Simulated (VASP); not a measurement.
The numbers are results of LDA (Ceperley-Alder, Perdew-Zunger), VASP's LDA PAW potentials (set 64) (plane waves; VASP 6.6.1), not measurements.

VASP input:

**INCAR**
```
# general
SYSTEM = K2S
PREC   = Accurate
ENCUT  = 520   # plane-wave cut-off (eV)
LREAL  = .FALSE.   # projection in real space or not
LASPH  = .TRUE.   # aspherical one-centre terms

# electronic loop
EDIFF  = 1E-6   # SCF stop (eV)
NELM   = 100   # most electronic steps
ALGO   = Normal   # blocked Davidson

# smearing
ISMEAR = 0   # Gaussian
SIGMA  = 0.05

# ions
IBRION = 2   # conjugate gradients
NSW    = 60
ISIF   = 3   # ions, shape and volume
EDIFFG = -0.02   # ionic stop

# output
LWAVE  = .FALSE.
LCHARG = .FALSE.
```

**KPOINTS**
```
Automatic mesh
0
Gamma
5 5 5
0 0 0
```

POSCAR:
```
K2S
1
   -0.0000000000     3.6018794643     3.6018794643
    3.6018794643    -0.0000000000     3.6018794643
    3.6018794643     3.6018794643     0.0000000000
K S
2 1
Direct
  0.2500000000   0.2500000000   0.2500000000
  0.7500000000   0.7500000000   0.7500000000
  0.0000000000   0.0000000000   0.0000000000
```

POTCAR, in this order: K_sv S (LDA.64 set). Program: vasp_std.

The run wrote:

**OSZICAR**
```
       N       E                     dE             d eps       ncg     rms          rms(c)
DAV:   1     0.165725858398E+03    0.16573E+03   -0.11305E+04   320   0.131E+03
DAV:   2     0.534851137541E+01   -0.16038E+03   -0.15800E+03   328   0.370E+02
DAV:   3    -0.113628068685E+02   -0.16711E+02   -0.16688E+02   584   0.901E+01
DAV:   4    -0.117844427302E+02   -0.42164E+00   -0.42149E+00   456   0.131E+01
DAV:   5    -0.117983563249E+02   -0.13914E-01   -0.13913E-01   536   0.171E+00    0.599E+00
DAV:   6    -0.105137003693E+02    0.12847E+01   -0.40693E+00   360   0.917E+00    0.519E+00
DAV:   7    -0.104228271985E+02    0.90873E-01   -0.95196E-01   416   0.390E+00    0.421E+00
DAV:   8    -0.104206270233E+02    0.22002E-02   -0.28387E-01   352   0.259E+00    0.903E-01
DAV:   9    -0.104055904030E+02    0.15037E-01   -0.88498E-02   384   0.106E+00    0.509E-01
DAV:  10    -0.104070182396E+02   -0.14278E-02   -0.47560E-03   416   0.376E-01    0.134E-01
DAV:  11    -0.104069644387E+02    0.53801E-04   -0.57478E-04   488   0.852E-02    0.118E-01
DAV:  12    -0.104069948650E+02   -0.30426E-04   -0.10968E-04   376   0.665E-02    0.391E-02
DAV:  13    -0.104069930434E+02    0.18216E-05   -0.64059E-06   536   0.149E-02    0.165E-02
DAV:  14    -0.104069928436E+02    0.19983E-06   -0.53621E-06   320   0.164E-02
   1 F= -.10406993E+02 E0= -.10406993E+02  d E =-.104070E+02
```

File OUTCAR:
```
------------------------ aborting loop because EDIFF is reached ----------------------------------------
  FORCE on cell =-STRESS in cart. coord.  units (eV):
  Direction    XX          YY          ZZ          XY          YZ          ZX
  --------------------------------------------------------------------------------------
  Total       -0.0231013     -0.0231013     -0.0231013     -0.0000000      0.0000000      0.0000000
  in kB       -0.3960321     -0.3960321     -0.3960321     -0.0000000      0.0000000      0.0000000
  external PRESSURE =      -0.3960321 kB  Pullay stress =       0.0000000 kB
  volume of cell :       93.46
      direct lattice vectors                 reciprocal lattice vectors
     0.000000000  3.601879464  3.601879464    -0.138816417  0.138816417  0.138816417
     3.601879464  0.000000000  3.601879464     0.138816417 -0.138816417  0.138816417
     3.601879464  3.601879464  0.000000000     0.138816417  0.138816417 -0.138816417
  FREE ENERGIE OF THE ION-ELECTRON SYSTEM (eV)
  ---------------------------------------------------
  free  energy   TOTEN  =       -10.4069928436 eV

  energy  without entropy=      -10.4069928436  energy(sigma->0) =      -10.40699284

 reached required accuracy - stopping structural energy minimisation
```
(Selected blocks of OUTCAR.)

File OUTCAR:
```
 val. band max:       -0.3410152080   @ k =  -0.4000   0.4000   0.0000

 cond. band min:       1.9814504086   @ k =   0.0000   0.0000   0.0000


 Fermi energy:        -0.1019905873

 k-point     1 :       0.0000    0.0000    0.0000
  band No.  band energies     occupation
      1     -29.0038      2.00000
      2     -28.8809      2.00000
      3     -12.8712      2.00000
      4     -12.8712      2.00000
      5     -12.8712      2.00000
      6     -12.5550      2.00000
      7     -12.5550      2.00000
      8     -12.5550      2.00000
      9      -9.9595      2.00000
     10      -0.6206      2.00000
     11      -0.6206      2.00000
     12      -0.6206      2.00000
     13       1.9815      0.00000
     14       4.9344      0.00000
     15       4.9344      0.00000
     16       7.2386      0.00000

 k-point     2 :       0.2000    0.0000    0.0000
  band No.  band energies     occupation
      1     -28.9915      2.00000
      2     -28.8921      2.00000
      3     -12.8647      2.00000
      4     -12.8455      2.00000
      5     -12.8455      2.00000
      6     -12.6460      2.00000
      7     -12.5896      2.00000
      8     -12.5896      2.00000
      9      -9.8467      2.00000
     10      -0.8610      2.00000
     11      -0.5578      2.00000
     12      -0.5578      2.00000
     13       2.7963      0.00000
     14       5.0294      0.00000
     15       5.0294      0.00000
     16       6.4407      0.00000

 k-point     3 :       0.4000    0.0000    0.0000
  band No.  band energies     occupation
      1     -28.9598      2.00000
      2     -28.9219      2.00000
      3     -12.8834      2.00000
      4     -12.7742      2.00000
      5     -12.7742      2.00000
      6     -12.7476      2.00000
      7     -12.6755      2.00000
      8     -12.6755      2.00000
      9      -9.6848      2.00000
     10      -1.0243      2.00000
     11      -0.4540      2.00000
     12      -0.4540      2.00000
     13       3.9847      0.00000
...
```

The compound is K2S in the antifluorite structure. It was relaxed first, which changed the volume by -8 %. The start is the result of an earlier pass.
